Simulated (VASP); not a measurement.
# YbN (F-43m) in VASP: single point with PBE

Aim: the single point of YbN with PBE.

Program: VASP 6.6.1. These are calculated values, not measurements. Logs are shortened: lines on timing, memory, paths and dates and some standing lists are left out, and cuts for length are marked.

## 1. Starting point

It takes space group F-43m (No. 216, cubic). Conventional cell: a = 5.306 Å, b = 5.306 Å, c = 5.306 Å, α = 90.00°, β = 90.00°, γ = 90.00°. Yb (site symmetry -43m) is surrounded by 4 N at 2.30 Å. Around N (site symmetry -43m) lie 4 Yb at 2.30 Å.

The cell comes from a database or a generator and needn't be the stable form of this composition.

## 2. Single point, PBE, collinear spin, typed start

File INCAR:

```
SYSTEM = YbN
PREC = Accurate
ENCUT = 520
EDIFF = 1E-6
ISMEAR = -1
SIGMA = 0.05
LREAL = .False.
LASPH = .True.
NELM = 150
ALGO = Normal
ISIF = 2
LWAVE = .False.
LCHARG = .False.
ISPIN = 2
MAGMOM = 2.5 0
LORBIT = 11
LMAXMIX = 6
GGA = PE
NBANDS = 26
```

File KPOINTS:

```
regular mesh
0
Gamma
  9 9 9
  0 0 0
```

File POSCAR:

```
YbN
1.0
    0.0000000000      2.6528496000      2.6528496000
    2.6528496000      0.0000000000      2.6528496000
    2.6528496000      2.6528496000      0.0000000000
Yb N
1 1
Direct
    0.0000000000      0.0000000000      0.0000000000
    0.2500000000      0.2500000000      0.2500000000
```

Potentials or basis: VASP PAW PBE potentials, release 64 (Yb, N).

Launch:

```bash
> cat potpaw_PBE.64/Yb/POTCAR potpaw_PBE.64/N/POTCAR > POTCAR
> mpirun -np 1 vasp_std > vasp.out
```

OUTCAR:

```text
SYSTEM = YbN
   PREC = Accurate
   ENCUT = 520
   EDIFF = 1E-6
   ISMEAR = -1
   LREAL = .False.
   LASPH = .True.
   NELM = 150
   ISIF = 2
   ISPIN = 2
   LORBIT = 11
   GGA = PE

 ion  position               nearest neighbor table
   1  0.000  0.000  0.000-   2 2.30   2 2.30   2 2.30   2 2.30
   2  0.250  0.250  0.250-   1 2.30   1 2.30   1 2.30   1 2.30

  LATTYP: Found a face centered cubic cell.
 ALAT       =     5.3056992000

  Lattice vectors:

 A1 = (   0.0000000000,   2.6528496000,   2.6528496000)
 A2 = (   2.6528496000,   0.0000000000,   2.6528496000)
 A3 = (   2.6528496000,   2.6528496000,   0.0000000000)

Analysis of symmetry for initial positions (statically):
=====================================================================
 Subroutine PRICEL returns:
 Original cell was already a primitive cell.

 Routine SETGRP: Setting up the symmetry group for a
 face centered cubic supercell.

 Subroutine GETGRP returns: Found 24 space group operations
 (whereof 24 operations were pure point group operations)
 out of a pool of 48 trial point group operations.

The static configuration has the point symmetry T_d .

Analysis of symmetry for dynamics (positions and initial velocities):
=====================================================================
 Subroutine PRICEL returns:
 Original cell was already a primitive cell.

 Routine SETGRP: Setting up the symmetry group for a
 face centered cubic supercell.

 Subroutine GETGRP returns: Found 24 space group operations
 (whereof 24 operations were pure point group operations)
 out of a pool of 48 trial point group operations.

The dynamic configuration has the point symmetry T_d .

Analysis of structural, dynamic, and magnetic symmetry:
=====================================================================
 Subroutine PRICEL returns:
 Original cell was already a primitive cell.

 Routine SETGRP: Setting up the symmetry group for a
 face centered cubic supercell.

 Subroutine GETGRP returns: Found 24 space group operations
 (whereof 24 operations were pure point group operations)
 out of a pool of 48 trial point group operations.

The overall configuration has the point symmetry T_d .

 Subroutine INISYM returns: Found 24 space group operations
 (whereof 24 operations are pure point group operations),
[... 115 lines left out ...]
     AMIX     =   0.40;   BMIX     =  1.00
     AMIX_MAG =   1.60;   BMIX_MAG =  1.00
  volume/ion in A,a.u.               =      18.67       125.99
  Fermi-wavevector in a.u.,A,eV,Ry     =   1.504821  2.843700 30.810210  2.264487
  Thomas-Fermi vector in A             =   2.615751
   LORBIT       =     11    0 simple, 1 ext, 2 COOP (PROOUT), +10 PAW based schemes
   GGA     = PE    functional components
   LHFCALC =     F    Hartree Fock is set to
   AEXX    =    0.0000 exact exchange contribution
   IVDW    =     0    specifies the selected vdW correction
   LEPSILON=     F    determine dielectric tensor
   LRPA    =     F    only Hartree local field effects (RPA)
 spin polarized calculation
  energy-cutoff  :      520.00
  volume of cell :       37.34
 maximum number of plane-waves:      1018
   NGX = 13   NGY = 13   NGZ = 13

 number of electron      28.9999990 magnetization       0.9951806

 Free energy of the ion-electron system (eV)
  ---------------------------------------------------
  ext. energy  EPLUGINS =         0.00000000
  ---------------------------------------------------
  free energy    TOTEN  =       -13.61796826 eV

  energy without entropy =      -13.57875285  energy(sigma->0) =      -13.59836056

 E-fermi :   1.0222     XC(G=0): -10.3149

 val. band max:        1.0217523773   @ k =   0.4444   0.3333   0.1111
 cond. band min:       1.0234379628   @ k =   0.3333   0.2222   0.0000
 fundamental gap:      0.0016855855
 Fermi energy:         1.0222235349

 spin component 1

 k-point     1 :       0.0000    0.0000    0.0000
  band No.  band energies     occupation
      1     -49.9860      1.00000
      2     -21.9035      1.00000
      3     -21.9035      1.00000
      4     -21.9035      1.00000
      5     -11.5817      1.00000
      6      -0.8791      1.00000
[... 685 lines left out ...]
     25      16.3879      0.00000
     26      19.4380      0.00000

 [... further k-points ...]

 spin component 2

 k-point     1 :       0.0000    0.0000    0.0000
  band No.  band energies     occupation
      1     -49.6976      1.00000
      2     -21.7046      1.00000
      3     -21.7046      1.00000
      4     -21.7046      1.00000
      5     -11.1817      1.00000
      6      -0.5373      1.00000
[... 685 lines left out ...]
     25      16.4022      0.00000
     26      19.5600      0.00000

 [... further k-points ...]

------------------------ aborting loop because EDIFF is reached ----------------------------------------

  FORCE on cell =-STRESS in cart. coord.  units (eV):
  Direction    XX          YY          ZZ          XY          YZ          ZX
  --------------------------------------------------------------------------------------
  -------------------------------------------------------------------------------------
  Total       -1.3118174     -1.3118174     -1.3118174     -0.0000000      0.0000000      0.0000000
  in kB      -56.2880342    -56.2880342    -56.2880342     -0.0000000      0.0000000      0.0000000
  external PRESSURE =     -56.2880342 kB  Pullay stress =       0.0000000 kB

 VOLUME and BASIS-vectors are now :
 -----------------------------------------------------------------------------
  energy-cutoff  :      520.00
  volume of cell :       37.34
      direct lattice vectors                 reciprocal lattice vectors
     0.000000000  2.652849600  2.652849600    -0.188476573  0.188476573  0.188476573
     2.652849600  0.000000000  2.652849600     0.188476573 -0.188476573  0.188476573
     2.652849600  2.652849600  0.000000000     0.188476573  0.188476573 -0.188476573

 POSITION                                       TOTAL-FORCE (eV/Angst)
 -----------------------------------------------------------------------------------
      0.00000      0.00000      0.00000        -0.000000     -0.000000     -0.000000
      1.32642      1.32642      1.32642         0.000000      0.000000      0.000000
 -----------------------------------------------------------------------------------
    total drift:                               -0.000000     -0.000000     -0.000000

  FREE ENERGIE OF THE ION-ELECTRON SYSTEM (eV)
  ---------------------------------------------------
  free  energy   TOTEN  =       -13.6179682587 eV

  energy  without entropy=      -13.5787528519  energy(sigma->0) =      -13.59836056

 total charge

# of ion       s       p       d       f       tot
--------------------------------------------------
    1        2.172   6.066   0.595  13.287  22.120
    2        1.261   2.373   0.000   0.000   3.633
--------------------------------------------------
tot          3.433   8.439   0.595  13.287  25.754

 magnetization (x)

# of ion       s       p       d       f       tot
--------------------------------------------------
    1        0.001   0.012   0.015   0.653   0.681
    2        0.005   0.221   0.000   0.000   0.226
--------------------------------------------------
tot          0.006   0.233   0.015   0.653   0.907
```

stdout:

```text
POSCAR found type information on POSCAR YbN
 POSCAR found :  2 types and       2 ions
 scaLAPACK will be used
 LDA part: xc-table for (Slater+PW92), standard interpolation
 POSCAR, INCAR and KPOINTS ok, starting setup
 FFT: planning ... GRIDC
 FFT: planning ... GRID_SOFT
 FFT: planning ... GRID
 WAVECAR not read
 entering main loop
```

It took 82 s on 1 thread of Intel Xeon Platinum 8488C (Sapphire Rapids), shared host; peak memory 0.22 GiB.

What came out:

- Free energy: -13.6180 eV
- Pressure: -5.6 GPa
- Band gap on the k mesh: none (metal or under the smearing width)
- Net moment: 1.00 μB per cell
- Site moments: Yb +0.68; N +0.23 μB
- Valence electrons inside the program's atomic spheres: Yb 22.12; N 3.63

Levels at points of the mesh, in eV from the Fermi level:
Spin up:
```tsv
k point	band 13	band 14	band 15	band 16	band 17	band 18
(0.00, 0.00, 0.00)	-0.67	-0.67	-0.67	1.90	6.22	6.22
```
Spin down:
```tsv
k point	band 10	band 11	band 12	band 13	band 14	band 15	band 16	band 17	band 18	band 19
(0.00, 0.00, 0.00)	-0.26	-0.26	-0.26	-0.24	-0.24	-0.24	2.00	6.28	6.28	9.24
```

Caveat: spin-orbit coupling is left out, which moves the levels of the heavy elements; without U or exact exchange the f levels are misplaced, which can close gaps and shift moments and volumes.
